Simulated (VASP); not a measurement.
OSZICAR of a VASP run on Ga3In5As8 (ordered alloy cell):

OSZICAR:
```
       N       E                     dE             d eps       ncg     rms          rms(c)
DAV:   1     0.141705829681E+04    0.14171E+04   -0.52973E+04  2252   0.170E+03
DAV:   2     0.192433226901E+03   -0.12246E+04   -0.11899E+04  2412   0.499E+02
DAV:   3    -0.447312769830E+02   -0.23716E+03   -0.22666E+03  2552   0.212E+02
DAV:   4    -0.639247925824E+02   -0.19194E+02   -0.18853E+02  2752   0.582E+01
DAV:   5    -0.648067806434E+02   -0.88199E+00   -0.87759E+00  3282   0.130E+01    0.119E+01
DAV:   6    -0.631887529794E+02    0.16180E+01   -0.34151E+00  3112   0.134E+01    0.579E+00
DAV:   7    -0.630726663218E+02    0.11609E+00   -0.17286E+00  3224   0.428E+00    0.187E+00
DAV:   8    -0.630807078160E+02   -0.80415E-02   -0.29101E-01  2858   0.378E+00    0.733E-01
DAV:   9    -0.630780593275E+02    0.26485E-02   -0.27463E-02  2866   0.145E+00    0.493E-01
DAV:  10    -0.630800181834E+02   -0.19589E-02   -0.78936E-03  3322   0.475E-01    0.279E-01
DAV:  11    -0.630805440853E+02   -0.52590E-03   -0.14998E-03  2506   0.245E-01    0.615E-02
DAV:  12    -0.630805483298E+02   -0.42445E-05   -0.24618E-04  3344   0.680E-02    0.632E-02
DAV:  13    -0.630805552446E+02   -0.69148E-05   -0.37621E-05  2434   0.336E-02    0.184E-02
DAV:  14    -0.630805580203E+02   -0.27757E-05   -0.57333E-06  2472   0.129E-02    0.129E-02
DAV:  15    -0.630805592187E+02   -0.11984E-05   -0.11015E-06  1546   0.128E-02    0.504E-03
DAV:  16    -0.630805592608E+02   -0.42017E-07   -0.48030E-07  1352   0.488E-03
   1 F= -.63080559E+02 E0= -.63080098E+02  d E =-.922127E-03
```

Problem. Which electronic solver shows in the log?

Solution. It is blocked Davidson (ALGO = Normal, or the opening steps of other solvers). The INCAR had ALGO = Normal.

Problem. Can the final energy be trusted as converged?

Solution. Self-consistency was reached. It stopped with EDIFF = 1E-6, NELM = 100 (PBE GGA, plane waves, VASP's PBE PAW potentials (set 64)).
